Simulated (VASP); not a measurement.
All values below come from LDA (Ceperley-Alder, Perdew-Zunger), VASP's LDA PAW potentials (set 64) (plane waves; VASP).

VASP input:

KPOINTS:
```
Automatic mesh
0
gamma
  7 7 7
```

INCAR:
```
SYSTEM = Pd3Au
PREC = Accurate
ENCUT = 400
EDIFF = 1E-6
NELM = 100
ALGO = Normal
LREAL = .FALSE.
LASPH = .TRUE.
ISMEAR = 1
SIGMA = 0.1
LMAXMIX = 6
LWAVE = .FALSE.
LCHARG = .FALSE.
IBRION = 2
ISIF = 3
NSW = 60
EDIFFG = -0.02
```

### POSCAR
```
Pd3Au
1
    3.8955435294     0.0000000000     0.0000000000
    0.0000000000     3.8955435294     0.0000000000
   -0.0000000000    -0.0000000000     3.8955435294
Pd Au
3 1
Direct
  0.5000000000   0.5000000000   0.0000000000
  0.0000000000   0.5000000000   0.5000000000
  0.5000000000   0.0000000000   0.5000000000
  0.0000000000   0.0000000000   0.0000000000
```

POTCAR, in this order: Pd Au (LDA.64 set). Program: vasp_std.

Unless said otherwise, spin-orbit coupling is left out, though it shifts the bands of the heavy elements here.

Problem. What does the run give for the energy per atom (σ→0), volume per atom, band gap (on the k-mesh)?

Solution. 
* **energy per atom (σ→0)**: -6.035 eV/atom
* **band gap (on the k-mesh)**: none (metal, semimetal or under 0.01 eV)
* **volume per atom**: 14.70 Å³/atom

File OSZICAR:
```
...
DAV:   1    -0.241885305067E+02   -0.54248E-01   -0.95776E-01   960   0.870E+00    0.150E+00
DAV:   2    -0.241395565839E+02    0.48974E-01   -0.16923E-01   960   0.342E+00    0.465E-01
DAV:   3    -0.241387770292E+02    0.77955E-03   -0.54071E-03   992   0.796E-01    0.412E-01
DAV:   4    -0.241386009319E+02    0.17610E-03   -0.93594E-04  1016   0.421E-01    0.221E-01
DAV:   5    -0.241386113477E+02   -0.10416E-04   -0.26439E-04   960   0.121E-01    0.176E-02
DAV:   6    -0.241386149920E+02   -0.36443E-05   -0.13201E-05  1048   0.312E-02    0.636E-03
DAV:   7    -0.241386154269E+02   -0.43486E-06   -0.66326E-07   480   0.809E-03
   3 F= -.24138615E+02 E0= -.24138297E+02  d E =-.106406E-02
```

The structure comes from a computed database's Pd3Au entry (Pm-3m); how it stands against other phases isn't given here. This run relaxes it. Symmetry was kept, so distortions that lower it aren't found. The start is the result of an earlier pass. The electron count is odd and the run is not spin-polarised, which forces a metal.
